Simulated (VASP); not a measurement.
# VASP 6.6.1 run: InP

INCAR

```
LWAVE = .FALSE.
PREC = Accurate
LCHARG = .FALSE.
IBRION = -1
NELM = 77
GGA = PE
ENCUT = 100
LREAL = .FALSE.
NSW = 0
ISIF = 2
LASPH = .TRUE.
SIGMA = 0.02
EDIFF = 1E-7
ISMEAR = -1
NBANDS = 16
```

KPOINTS

```
KPOINTS created by Atomic Simulation Environment
0
Gamma
8 8 8
0 0 0
```

POSCAR

```
In P
 1.0000000000000000
    -0.0000000000000000    2.9537876348216452    2.9537876348216452
     2.9537876348216452    0.0000000000000000    2.9537876348216452
     2.9537876348216452    2.9537876348216452    0.0000000000000000
 In  P
   1   1
Cartesian
  0.0000000000000000  0.0000000000000000 -0.0000000000000000
  1.4768938174108228  1.4768938174108228  1.4768938174108228
```

The recommended PBE PAW datasets give the neutral cell 18 valence electrons.

Command

```
mpirun -np 1 vasp_std
```

OSZICAR

```
N       E                     dE             d eps       ncg     rms          rms(c)
DAV:   1     0.928315520622E+02    0.92832E+02   -0.32683E+03  1152   0.254E+02
DAV:   2     0.652997336063E+02   -0.27532E+02   -0.26068E+02  1176   0.829E+01
DAV:   3     0.650557835878E+02   -0.24395E+00   -0.24387E+00  1056   0.745E+00
DAV:   4     0.650550709023E+02   -0.71269E-03   -0.71266E-03  1224   0.402E-01
DAV:   5     0.650550679701E+02   -0.29322E-05   -0.29331E-05  1032   0.216E-02    0.445E+01
DAV:   6     0.885054110198E+02    0.23450E+02   -0.32030E+01  1000   0.580E+01    0.404E+01
DAV:   7     0.917868353958E+02    0.32814E+01   -0.50350E+00  1176   0.163E+01    0.725E+01
DAV:   8     0.916936944093E+02   -0.93141E-01   -0.14371E-01  1008   0.190E+00    0.986E+01
DAV:   9     0.921543245202E+02    0.46063E+00   -0.11921E+00   928   0.640E+00    0.228E+01
DAV:  10     0.921512798158E+02   -0.30447E-02   -0.22338E-02  1152   0.721E-01    0.944E+00
DAV:  11     0.921519106632E+02    0.63085E-03   -0.18412E-03  1160   0.240E-01    0.521E+00
DAV:  12     0.921521909488E+02    0.28029E-03   -0.72474E-04  1072   0.149E-01    0.881E-01
DAV:  13     0.921522219758E+02    0.31027E-04   -0.68044E-05  1184   0.519E-02    0.637E-02
DAV:  14     0.921522187501E+02   -0.32257E-05   -0.64644E-06  1088   0.107E-02    0.813E-02
DAV:  15     0.921522163977E+02   -0.23524E-05   -0.11861E-06  1016   0.748E-03    0.982E-03
DAV:  16     0.921522168951E+02    0.49740E-06   -0.14699E-07   800   0.221E-03    0.622E-03
DAV:  17     0.921522170220E+02    0.12691E-06   -0.12609E-08   552   0.692E-04    0.447E-03
DAV:  18     0.921522170060E+02   -0.15942E-07   -0.15244E-09   528   0.177E-04
   1 F= 0.92152217E+02 E0= 0.92152292E+02  d E =-.149266E-03
```

It converged. Results: gap between bands v and c on the k mesh 0.00 eV; least direct gap on the k mesh 0.00 eV; pressure -1423.1 GPa. Band v is the last that the valence electrons fill when counted band by band, and c is the next.

Problem. Why shouldn't this run be trusted?

Solution. Cutoff far too low. On sound settings PBE gives a gap of 0.58 eV on its mesh and a pressure of 1.6 GPa for the intended cell. This run's energy (σ→0) differs from it by 50276 meV an atom.

The VASP run behind this (2 atoms in its input) took 4.7 s on one MPI rank of Intel Xeon Platinum 8488C. The host was shared with other jobs, which can slow a run.
